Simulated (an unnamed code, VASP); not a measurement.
# Cross-check of BaTiO3 between VASP and the unnamed code, part 2 of 3

Wanted: the spread between two codes on one cell, functional and k mesh. The cell is taken from a series of runs on this material, whose earlier steps may have relaxed, scaled, displaced or heated it; both programs get it as it stands.

VASP 6.6.1 and the unnamed code.

So far: Set-up; VASP: zone-centre phonons, PBEsol.

## (2) VASP: zone-centre phonons, PBEsol (continued)

Level of this step: PBEsol, no spin polarisation; plane waves and PAW (Ba_sv, Ti_sv, O) (VASP).

Parts of OUTCAR (step 2):

```text
ion  position               nearest neighbor table
   1  0.000  0.000  0.995-   3 2.77   5 2.77   5 2.77   3 2.77   4 2.80   4 2.80   4 2.80   4 2.80
                             3 2.89   5 2.89   5 2.89   3 2.89   2 3.42   2 3.42   2 3.42   2 3.42
   2  0.500  0.500  0.480-   4 1.84   3 1.98   5 1.98   3 1.98   5 1.98   4 2.21   1 3.42   1 3.42
                             1 3.42   1 3.42   1 3.49   1 3.49   1 3.49   1 3.49
   3  0.500  0.000  0.514-   2 1.98   2 1.98   1 2.77   1 2.77   1 2.89   1 2.89
   4  0.500  0.500  0.025-   2 1.84   2 2.21   1 2.80   1 2.80   1 2.80   1 2.80
   5  0.000  0.500  0.514-   2 1.98   2 1.98   1 2.77   1 2.77   1 2.89   1 2.89

  LATTYP: Found a simple tetragonal cell.
 ALAT       =     3.9554946868
 C/A-ratio  =     1.0228696872

 Subroutine GETGRP returns: Found  8 space group operations
 (whereof  8 operations were pure point group operations)

The static configuration has the point symmetry C_4v.

 Found     40 irreducible k-points:

   k-points           NKPTS =     40   k-points in BZ     NKDIM =     40   number of bands    NBANDS=     26

   dimension x,y,z NGX =    32 NGY =   32 NGZ =   32
   dimension x,y,z NGXF=    64 NGYF=   64 NGZF=   64

   ENCUT  =  600.0 eV  44.10 Ry    6.64 a.u.   7.90  7.90  8.08*2*pi/ulx,y,z

   NELECT =      40.0000    total number of electrons

 k-points in reciprocal lattice and weights: Automatic mesh
   0.00000000  0.00000000  0.00000000       0.005
   0.16666667  0.00000000  0.00000000       0.019
   0.33333333  0.00000000  0.00000000       0.019
   0.50000000  0.00000000  0.00000000       0.009
   0.16666667  0.16666667  0.00000000       0.019
   0.33333333  0.16666667  0.00000000       0.037
   0.50000000  0.16666667  0.00000000       0.019
   0.33333333  0.33333333  0.00000000       0.019
   0.50000000  0.33333333  0.00000000       0.019
[...]
0.50000000  0.33333333  0.50000000       0.019
   0.50000000  0.50000000  0.50000000       0.005

 average (electrostatic) potential at core
       1 -32.6308       2 -76.4466       3 -69.5527       4 -69.7340       5 -69.5527

 Eigenvectors and eigenvalues of the dynamical matrix
 ----------------------------------------------------

   1 f  =   15.806684 THz    99.316326 2PiTHz  527.254231 cm-1    65.371164 meV
             X         Y         Z           dx          dy          dz
      0.000000  0.000000  4.025602     0.000000    0.000000    0.000159
      1.977747  1.977747  1.941095    -0.000000    0.000000    0.134377
      1.977747  0.000000  2.080760     0.000000    0.000000    0.324463
      1.977747  1.977747  0.101167     0.000000   -0.000000   -0.878288
      0.000000  1.977747  2.080760    -0.000000   -0.000000    0.324463

   2 f  =   14.146151 THz    88.882888 2PiTHz  471.864803 cm-1    58.503753 meV
             X         Y         Z           dx          dy          dz
      0.000000  0.000000  4.025602     0.004669    0.002512    0.000000
      1.977747  1.977747  1.941095    -0.112643   -0.060606    0.000000
      1.977747  0.000000  2.080760     0.435359   -0.348201    0.000000
      1.977747  1.977747  0.101167     0.392976    0.211436   -0.000000
      0.000000  1.977747  2.080760    -0.647167    0.234240    0.000000

   3 f  =   14.146151 THz    88.882888 2PiTHz  471.864803 cm-1    58.503753 meV
             X         Y         Z           dx          dy          dz
      0.000000  0.000000  4.025602    -0.002512    0.004669    0.000000
      1.977747  1.977747  1.941095     0.060606   -0.112643   -0.000000
      1.977747  0.000000  2.080760    -0.234240   -0.647167    0.000000
      1.977747  1.977747  0.101167    -0.211436    0.392976   -0.000000
      0.000000  1.977747  2.080760     0.348201    0.435359    0.000000

   4 f  =    9.649692 THz    60.630805 2PiTHz  321.879090 cm-1    39.907903 meV
             X         Y         Z           dx          dy          dz
      0.000000  0.000000  4.025602    -0.000000   -0.000000    0.048171
      1.977747  1.977747  1.941095     0.000000    0.000000   -0.733804
      1.977747  0.000000  2.080760     0.000000    0.000000    0.452680
      1.977747  1.977747  0.101167    -0.000000    0.000000    0.222202
      0.000000  1.977747  2.080760     0.000000   -0.000000    0.452680

   5 f  =    8.855653 THz    55.641707 2PiTHz  295.392777 cm-1    36.624020 meV
             X         Y         Z           dx          dy          dz
      0.000000  0.000000  4.025602     0.003829    0.023608    0.000000
      1.977747  1.977747  1.941095     0.005735    0.035358    0.000000
      1.977747  0.000000  2.080760     0.104395   -0.026423   -0.000000
      1.977747  1.977747  0.101167    -0.121113   -0.746718    0.000000
      0.000000  1.977747  2.080760    -0.004286    0.643641    0.000000

   6 f  =    8.855653 THz    55.641707 2PiTHz  295.392777 cm-1    36.624020 meV
             X         Y         Z           dx          dy          dz
      0.000000  0.000000  4.025602     0.023608   -0.003829   -0.000000
      1.977747  1.977747  1.941095     0.035358   -0.005735    0.000000
      1.977747  0.000000  2.080760     0.643641    0.004286    0.000000
      1.977747  1.977747  0.101167    -0.746718    0.121113   -0.000000
      0.000000  1.977747  2.080760    -0.026423   -0.104395   -0.000000

   7 f  =    8.803512 THz    55.314098 2PiTHz  293.653555 cm-1    36.408384 meV
             X         Y         Z           dx          dy          dz
      0.000000  0.000000  4.025602    -0.000000    0.000000   -0.000000
      1.977747  1.977747  1.941095    -0.000000    0.000000    0.000000
      1.977747  0.000000  2.080760    -0.000000   -0.000000    0.707107
      1.977747  1.977747  0.101167     0.000000   -0.000000    0.000000
      0.000000  1.977747  2.080760     0.000000    0.000000   -0.707107

   8 f  =    5.404614 THz    33.958189 2PiTHz  180.278508 cm-1    22.351676 meV
             X         Y         Z           dx          dy          dz
      0.000000  0.000000  4.025602     0.169260   -0.618795   -0.000000
      1.977747  1.977747  1.941095    -0.143878    0.526003    0.000000
      1.977747  0.000000  2.080760    -0.089735    0.293324    0.000000
      1.977747  1.977747  0.101167    -0.075970    0.277739    0.000000
      0.000000  1.977747  2.080760    -0.080233    0.328061    0.000000

   9 f  =    5.404614 THz    33.958189 2PiTHz  180.278508 cm-1    22.351676 meV
             X         Y         Z           dx          dy          dz
      0.000000  0.000000  4.025602    -0.618795   -0.169260   -0.000000
      1.977747  1.977747  1.941095     0.526003    0.143878    0.000000
      1.977747  0.000000  2.080760     0.328061    0.080233    0.000000
      1.977747  1.977747  0.101167     0.277739    0.075970    0.000000
      0.000000  1.977747  2.080760     0.293324    0.089735    0.000000

  10 f  =    5.246933 THz    32.967454 2PiTHz  175.018857 cm-1    21.699563 meV
             X         Y         Z           dx          dy          dz
      0.000000  0.000000  4.025602     0.000000   -0.000000    0.639732
      1.977747  1.977747  1.941095    -0.000000    0.000000   -0.488053
      1.977747  0.000000  2.080760    -0.000000    0.000000   -0.348175
      1.977747  1.977747  0.101167    -0.000000    0.000000   -0.331806
      0.000000  1.977747  2.080760    -0.000000    0.000000   -0.348175

  11 f/i=    0.003106 THz     0.019519 2PiTHz    0.103621 cm-1     0.012847 meV
             X         Y         Z           dx          dy          dz
      0.000000  0.000000  4.025602    -0.759019    0.108310    0.000000
      1.977747  1.977747  1.941095    -0.450311    0.064258    0.000000
      1.977747  0.000000  2.080760    -0.258857    0.036913    0.000000
      1.977747  1.977747  0.101167    -0.259290    0.037000    0.000000
      0.000000  1.977747  2.080760    -0.258681    0.036938    0.000000

  12 f/i=    0.003106 THz     0.019519 2PiTHz    0.103621 cm-1     0.012847 meV
             X         Y         Z           dx          dy          dz
      0.000000  0.000000  4.025602    -0.108310   -0.759019    0.000000
      1.977747  1.977747  1.941095    -0.064258   -0.450311    0.000000
      1.977747  0.000000  2.080760    -0.036938   -0.258681    0.000000
      1.977747  1.977747  0.101167    -0.037000   -0.259290    0.000000
      0.000000  1.977747  2.080760    -0.036913   -0.258857    0.000000

  13 f/i=    0.015047 THz     0.094546 2PiTHz    0.501929 cm-1     0.062231 meV
             X         Y         Z           dx          dy          dz
      0.000000  0.000000  4.025602     0.000000    0.000000    0.767087
      1.977747  1.977747  1.941095     0.000000    0.000000    0.453077
      1.977747  0.000000  2.080760     0.000000    0.000000    0.261876
      1.977747  1.977747  0.101167     0.000000    0.000000    0.262947
      0.000000  1.977747  2.080760     0.000000    0.000000    0.261876

  14 f/i=    2.903688 THz    18.244410 2PiTHz   96.856607 cm-1    12.008683 meV
             X         Y         Z           dx          dy          dz
      0.000000  0.000000  4.025602    -0.001293   -0.000232   -0.000000
      1.977747  1.977747  1.941095    -0.680524   -0.122281   -0.000000
      1.977747  0.000000  2.080760     0.376559    0.096618    0.000000
      1.977747  1.977747  0.101167     0.273287    0.049106    0.000000
      0.000000  1.977747  2.080760     0.537703    0.067662   -0.000000

  15 f/i=    2.903688 THz    18.244410 2PiTHz   96.856607 cm-1    12.008683 meV
             X         Y         Z           dx          dy          dz
      0.000000  0.000000  4.025602    -0.000232    0.001293   -0.000000
      1.977747  1.977747  1.941095    -0.122281    0.680524   -0.000000
      1.977747  0.000000  2.080760     0.067662   -0.537703   -0.000000
      1.977747  1.977747  0.101167     0.049106   -0.273287   -0.000000
      0.000000  1.977747  2.080760     0.096618   -0.376559    0.000000

 MACROSCOPIC STATIC DIELECTRIC TENSOR IONIC CONTRIBUTION
 ------------------------------------------------------
           0.689778     0.000000    -0.000000
           0.000000     0.689778     0.000000
          -0.000000     0.000000    20.345566
 ------------------------------------------------------

 ELASTIC MODULI CONTR FROM IONIC RELAXATION (kBar)
 Direction    XX          YY          ZZ          XY          YZ          ZX
 --------------------------------------------------------------------------------
 XX         -74.0933     32.1979   -148.2472      0.0000      0.0000     -0.0000
 YY          32.1979    -74.0933   -148.2472      0.0000      0.0000      0.0000
 ZZ        -148.2472   -148.2472  -1635.8587      0.0000      0.0000     -0.0000
 XY           0.0000      0.0000      0.0000      0.0000      0.0000      0.0000
 YZ           0.0000      0.0000      0.0000      0.0000    -12.7991      0.0000
 ZX          -0.0000      0.0000     -0.0000      0.0000      0.0000     -8.2838
 --------------------------------------------------------------------------------

 PIEZOELECTRIC TENSOR IONIC CONTR  for field in x, y, z        (C/m^2)
          XX          YY          ZZ          XY          YZ          ZX
  --------------------------------------------------------------------------------
  x    -0.00000     0.00000    -0.00000     0.00000    -0.00000     0.00245
  y     0.00000    -0.00000    -0.00000     0.00000     0.01178    -0.00000
  z    -0.32565    -0.32565    -4.71400     0.00000     0.00000    -0.00000
```

This run has no spin polarisation, so a moment on Ti, if there is one, isn't seen. The gap is read on the k-mesh alone, so it is an upper bound where the band edges lie off the mesh. Energies printed during the response cycles are not total energies of the cell. The dielectric response converges more slowly with the mesh than energies do, so tensor and charges may still move on a finer one. With imaginary modes the cell is no minimum, so the ionic parts of its dielectric, piezoelectric and elastic tensors have no meaning. Harder data sets than Ba_sv exist (the GW ones), and pressures, volumes and forces can shift noticeably with them. The PAW data sets were made with PBE, which is usual practice but a small mismatch for other functionals.

[end of part 2 of 3]

[Lines on the potential files, build, host, timing and source positions are cut from VASP's logs without a mark.]

[Logs are printed without paths, hosts, clocks, repeated set-up lines and the standing remarks that a program may print on its own settings, such as how far it seeks lower states.]

[Hosts, paths, dates, database ids (printed as entryN), source tags and the programs' standing remarks are cut or masked in the printed files.]

[VASP runs that did not converge can be left out without a line of their own.]
